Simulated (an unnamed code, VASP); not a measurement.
# Ga2SbAs in VASP and in the unnamed code

```
CELL_PARAMETERS angstrom
2.09030 1.20684 6.82145
-2.09030 1.20684 6.82145
0.00000 -2.41367 6.82145
ATOMIC_POSITIONS crystal
As 0.00014 0.00014 0.00014
Sb 0.50008 0.50008 0.50008
Ga 0.62976 0.62976 0.62976
Ga 0.12002 0.12002 0.12002
```

The cell was built by a generator and needn't be a form met in nature.

Alike in both runs: task single point; functional PBE; k mesh 8 × 8 × 8; occupations fermi-dirac, width 0.02 eV; no spin polarisation.

|  | VASP | unnamed code |
| --- | --- | --- |
| version | VASP 6.6.1 | unnamed code |
| potentials or method | VASP PAW PBE potentials, release 64 (As, Sb, Ga_d) | plane waves, PAW |
| plane-wave cutoff (eV) | 520 | 420 |
| valence electrons in the cell | 36 | 56 |

```csv
,VASP,unnamed code,unnamed code less VASP
pressure (GPa),2.4,2.2,-0.12
largest component of the traceless stress (GPa),0.11,0.10,-0.006
rms of the force components (eV/Å),0.022,0.021,-0.0008
```

Atom by atom the forces differ by 0.001 eV/Å (rms over components). The two sets of potentials don't hold the same shells in valence.

The runs have no spin-orbit coupling, so splittings on Sb are missing.

Run times:

- unnamed code: 32 s of wall time on 2 threads (processor not recorded), started by `dft run input.yaml --threads 2 --pin off --max-ram 2211MiB --backend cpu --events-out ev --progress --plain --runs-dir out`.

Each time is that of a single run on a host shared with other jobs, which can slow it. A run may also have computed things that aren't shown. The unnamed code was a development build. These times show the scale of the cost.
